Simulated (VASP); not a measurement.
**SrZrO3 (strained cubic perovskite), r²SCAN single-point calculation: the unnamed code's output and VASP's**

```yaml
crystal:
  lattice:
    - [4.10619, 0.00000, 0.00000]
    - [0.00000, 4.10619, 0.00000]
    - [0.00000, 0.00000, 4.16693]
  atoms:
    - { symbol: Sr, position: [0.00000, 0.00000, 0.00000] }
    - { symbol: Zr, position: [0.50000, 0.50000, 0.50000] }
    - { symbol: O, position: [0.50000, 0.50000, 0.00000] }
    - { symbol: O, position: [0.50000, 0.00000, 0.50000] }
    - { symbol: O, position: [0.00000, 0.50000, 0.50000] }
```

The unnamed code printed

```
SCF 1 converged in 8 iterations: F = -9465.795163 eV  dr2 = 1.94e-9
  greatest PAW one-centre occupation: 0.992 electrons in one spin orbital (limit 2), on the Zr atom at site 1 (counted from 0), in its partial waves of l = 1
NSCF: frozen V_eff on 4 k-points
SCF converged after 8 iterations
Free energy (F): -9465.795163 eV
Harris-Foulkes:  -9465.795163 eV  (|F-HF|=5.51e-10)
Internal energy: -9465.795163 eV  (E = F + TS)
E sigma→0 (E₀):  -9465.795163 eV
Fermi energy:    8.923770 eV
--- Per-component energies (eV) ---
  E_band       = -195.574516
  E_kinetic    = 1114.046807
  E_local      = -2276.852649  (includes V_loc(G=0)·N_el)
  E_nonlocal   = 417.474341
  E_hartree    = 725.570357
  E_xc         = -544.512952
  E_vxc        = -713.085898  (∫ρ·V_xc dr)
  E_paw        = -6165.036872  (= ΣΔE_a)
  E_vpaw       = -231.068988  (= ΣTr[D̂ρ^β])
  E_aug_tail   = 0.003071  (compensation charges beyond the density's cutoff)
  E_vtau       = 42.766808  (kinetic-family band-sum trace: ∫τ·v_τ [+ j·A + Jᵃ·Aᵃ] dr)
  E_ewald      = -2736.080663
  E_core_change = -0.406601  (= ΣΔE_core)
  E_smearing   = -0.000000  (= −TS)
  E_closure    = 0.000000  (closes the sum)
  Σ components = -9465.795163   (vs F -9465.795163, Δ=0.00e0)
--- Forces (eV/Å), atoms counted from 1 ---
  atom   1  Sr    -0.00000000    -0.00000000     0.00000000
  atom   2  Zr     0.00000000     0.00000000     0.00000000
  atom   3  O      0.00000000    -0.00000000     0.00000000
  atom   4  O      0.00000000     0.00000000     0.00000000
  atom   5  O      0.00000000    -0.00000000     0.00000000
  max |Σ_I F_I| component: 6.27e-29 eV/Å
--- Stress (GPa, compression-positive) ---
        4.030764       0.000000       0.000000
        0.000000       4.030764       0.000000
        0.000000       0.000000      -0.000087
  P = ⅓ Tr σ = 2.6871 GPa (26.871 kbar)
--- Band table (eV; the first three rows and the last of 40) ---
  k-point 0: bands = ["-39.3174", "-25.5244", "-16.8350", "-16.8350", "-16.8047", "-8.7023", "-8.3765", "-8.2922", "-6.8678", "-6.8550", "-6.8550", "7.0214", "7.1189", "7.1189", "7.8159", "7.8670", "7.8670", "8.5889", "8.6315", "8.6315", "12.8284", "12.8284", "12.8918", "14.3603", "14.4264"]
  k-point 1: bands = ["-39.3164", "-25.5226", "-16.8879", "-16.8329", "-16.8329", "-8.7478", "-8.3715", "-8.0663", "-6.8515", "-6.8515", "-6.7618", "6.7076", "7.0644", "7.0644", "7.6406", "7.6406", "7.6531", "7.8122", "8.5739", "8.5739", "12.9820", "13.4113", "13.4113", "14.8066", "14.8156"]
  k-point 2: bands = ["-39.3144", "-25.5190", "-17.0451", "-16.8289", "-16.8289", "-8.8931", "-8.3614", "-7.5046", "-6.8444", "-6.8444", "-6.5761", "5.7217", "6.9490", "6.9626", "6.9626", "7.2354", "7.2354", "7.3606", "8.5118", "8.5118", "13.1858", "14.6173", "14.6173", "15.5517", "15.5845"]
  k-point 39: bands = ["-39.3034", "-25.4983", "-17.1911", "-17.1911", "-17.1040", "-7.1791", "-7.1187", "-7.1187", "-7.0096", "-7.0096", "-6.9982", "4.8134", "4.9508", "5.3256", "5.4108", "5.4322", "5.4322", "8.8967", "8.8967", "8.9238", "15.7310", "15.7310", "15.8082", "16.8484", "16.8484"]
```

Datasets and cutoffs are each program's own. VASP's cell holds 40 valence electrons and the unnamed code's 40. The unnamed code's stress includes a Pulay correction; VASP's doesn't.

Q: What does VASP give for the same cell and level of theory?

A: gap between bands v and c 3.88 eV; least direct gap 4.18 eV; pressure 3.1 GPa.

From OUTCAR

```
k-points           NKPTS =     40   k-points in BZ     NKDIM =     40   number of bands    NBANDS=     28

   NELECT =      40.0000    total number of electrons

   dimension x,y,z NGX =    32 NGY =   32 NGZ =   32
   dimension x,y,z NGXF=    64 NGYF=   64 NGZF=   64

  energy-cutoff  :      520.00
  volume of cell :       70.26
      direct lattice vectors                 reciprocal lattice vectors
     4.106190919  0.000000000  0.000000000     0.243534706  0.000000000  0.000000000
     0.000000000  4.106190919  0.000000000     0.000000000  0.243534706  0.000000000
     0.000000000  0.000000000  4.166930882     0.000000000  0.000000000  0.239984782

 k-points in reciprocal lattice and weights: KPOINTS created by Atomic Simulation Env
   0.00000000  0.00000000  0.00000000       0.005
   0.16666667  0.00000000  0.00000000       0.019
   0.33333333  0.00000000  0.00000000       0.019
   0.50000000  0.00000000  0.00000000       0.009
   0.16666667  0.16666667  0.00000000       0.019
   0.33333333  0.16666667  0.00000000       0.037
   0.50000000  0.16666667  0.00000000       0.019
   0.33333333  0.33333333  0.00000000       0.019
   ...

 E-fermi :   3.6349

 k-point     1 :       0.0000    0.0000    0.0000
  band No.  band energies     occupation
      1     -44.6860      2.00000
      2     -30.9945      2.00000
      3     -22.2002      2.00000
      4     -22.2002      2.00000
      5     -22.1717      2.00000
      6     -14.0557      2.00000
      7     -13.7259      2.00000
      8     -13.6426      2.00000
      9     -12.3355      2.00000
     10     -12.3228      2.00000
     11     -12.3228      2.00000
     12       1.6655      2.00000
     13       1.7637      2.00000
     14       1.7637      2.00000
     15       2.4694      2.00000
     16       2.5205      2.00000
     17       2.5205      2.00000
     18       3.2317      2.00000
     19       3.2750      2.00000
     20       3.2750      2.00000
     21       7.4545      0.00000
     22       7.4545      0.00000
     23       7.5185      0.00000
     24       9.0149      0.00000
     25       9.0401      0.00000
     26       9.1523      0.00000
     27      11.9249      0.00000
     28      12.1371      0.00000

 k-point     2 :       0.1667    0.0000    0.0000
  band No.  band energies     occupation
      1     -44.6847      2.00000
      2     -30.9923      2.00000
      3     -22.2993      2.00000
      4     -22.1979      2.00000
      5     -22.1693      2.00000
      6     -14.0712      2.00000
      7     -13.6584      2.00000
      8     -13.4821      2.00000
      9     -12.3314      2.00000
     10     -12.3185      2.00000
     11     -12.2065      2.00000
     12       1.4104      2.00000
     13       1.6036      2.00000
     14       1.6928      2.00000
     15       2.2218      2.00000
     16       2.2770      2.00000
     17       2.3386      2.00000
     18       2.4661      2.00000
     19       3.1698      2.00000
     20       3.2165      2.00000
     21       7.5544      0.00000
     22       8.0819      0.00000
     23       8.1391      0.00000
     24       9.4061      0.00000
     25       9.5437      0.00000
     26       9.6099      0.00000
     27      11.9736      0.00000
     28      12.1596      0.00000

 k-point     3 :       0.3333    0.0000    0.0000
  band No.  band energies     occupation
      1     -44.6820      2.00000
      2     -30.9880      2.00000
      3     -22.4849      2.00000
      4     -22.1931      2.00000
      5     -22.1645      2.00000
      6     -14.2247      2.00000
      7     -13.6486      2.00000
      8     -12.8435      2.00000
      9     -12.3233      2.00000
     10     -12.3098      2.00000
     11     -12.0087      2.00000
     12       0.2743      2.00000
     13       1.4788      2.00000
     14       1.5382      2.00000
     15       1.6194      2.00000
     16       1.7933      2.00000
     17       1.8720      2.00000
     18       2.0183      2.00000
     19       3.1056      2.00000
     20       3.1531      2.00000
     21       7.7827      0.00000
     22       9.3735      0.00000
     23       9.4131      0.00000
     24      10.2039      0.00000
     25      10.3530      0.00000
     26      11.0710      0.00000
     27      11.6378      0.00000
     28      11.9909      0.00000

 ...

  Total        1.9573896      1.9573896      0.1561250      0.0000000      0.0000000      0.0000000
  in kB       44.6368240     44.6368240      3.5603159      0.0000000      0.0000000      0.0000000
  external PRESSURE =      30.9446546 kB  Pullay stress =       0.0000000 kB

 POSITION                                       TOTAL-FORCE (eV/Angst)
 -----------------------------------------------------------------------------------
      0.00000      0.00000      0.00000         0.000000      0.000000      0.000000
      2.05310      2.05310      2.08347         0.000000      0.000000      0.000000
      2.05310      2.05310      0.00000         0.000000      0.000000      0.000000
      2.05310      0.00000      2.08347         0.000000      0.000000      0.000000
      0.00000      2.05310      2.08347         0.000000      0.000000      0.000000
 -----------------------------------------------------------------------------------
    total drift:                                0.000000     -0.000000     -0.000000

  FREE ENERGIE OF THE ION-ELECTRON SYSTEM (eV)
  ---------------------------------------------------
  free  energy   TOTEN  =       -73.6034541556 eV

  energy  without entropy=      -73.6034541556  energy(sigma->0) =      -73.60345416
```

The r2SCAN single point behind this (5 atoms in its input) took 2.3 min on one MPI rank of Intel Xeon Platinum 8488C. The command was `mpirun -np 1 vasp_std`. The host was shared, so the time is rough.
